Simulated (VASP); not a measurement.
Here is the system:

```
CELL_PARAMETERS angstrom
      0.00000     2.69851     2.69851
      2.69851     0.00000     2.69851
      2.69851     2.69851     0.00000
ATOMIC_POSITIONS crystal
  Si 0.25000 0.25000 0.25000
  Si 0.75000 0.75000 0.75000
  Ni 0.00000 0.00000 0.00000
```

Method: PBEsol GGA, VASP's PBE PAW potentials (set 64) (plane waves; VASP). Run with 480 eV cut-off, 14×14×14 Γ-centred mesh, first-order Methfessel-Paxton smearing of 0.10 eV, potentials Si Ni.

Each row applies one change to this cell, which was relaxed at other settings and keeps the small stress of the first row; at a fixed cut-off the stress holds a Pulay part, so it need not integrate to ΔE exactly. Stress is in GPa, positive when the cell is compressed.

```
change                      ΔE (meV/atom)     σxx     σyy     σzz  largest shear component, with its sign (GPa)  largest force (eV/Å)
--------------------------  -------------  ------  ------  ------  --------------------------------------------  --------------------
none                                  0.0   -0.34   -0.34   -0.34                                          0.00                 0.000
isotropic strain of +0.5 %            1.8   -2.60   -2.60   -2.60                                          0.00                 0.000
isotropic strain of -0.5 %            1.1    2.08    2.08    2.08                                          0.00                 0.000
isotropic strain of +1.0 %              ?       ?       ?       ?                                             ?                     ?
isotropic strain of -1.0 %            5.1    4.69    4.69    4.69                                          0.00                 0.000
isotropic strain of +1.5 %           13.6   -6.71   -6.71   -6.71                                          0.00                 0.000
isotropic strain of -1.5 %           12.4    7.46    7.46    7.46                                          0.00                 0.000
isotropic strain of +2.0 %              ?       ?       ?       ?                                             ?                     ?
isotropic strain of -2.0 %           22.9   10.38   10.38   10.38                                          0.00                 0.000
isotropic strain of +2.5 %           35.3  -10.31  -10.31  -10.31                                          0.00                 0.000
isotropic strain of -2.5 %           37.0   13.59   13.59   13.59                                          0.00                 0.000
isotropic strain of +3.0 %           49.6  -11.90  -11.90  -11.90                                          0.00                 0.000
isotropic strain of -3.0 %           54.8   17.08   17.08   17.08                                          0.00                 0.000
```

Task: Fill in the missing entries.

Result: 
- isotropic strain of +2.0 %, ΔE (meV/atom): 23.2
- isotropic strain of +2.0 %, σxx: -8.57
- isotropic strain of +2.0 %, σyy: -8.57
- isotropic strain of +2.0 %, σzz: -8.57
- isotropic strain of +2.0 %, largest shear component, with its sign (GPa): 0.00
- isotropic strain of +2.0 %, largest force (eV/Å): 0.000
- isotropic strain of +1.0 %, ΔE (meV/atom): 6.4
- isotropic strain of +1.0 %, σxx: -4.72
- isotropic strain of +1.0 %, σyy: -4.72
- isotropic strain of +1.0 %, σzz: -4.72
- isotropic strain of +1.0 %, largest shear component, with its sign (GPa): 0.00
- isotropic strain of +1.0 %, largest force (eV/Å): 0.000

Failed runs are left out, and for metals the shear rows, which the mesh's noise covers.

The compound is NiSi2 in the fluorite structure. The run is not spin-polarised, so no magnetic state was tried.
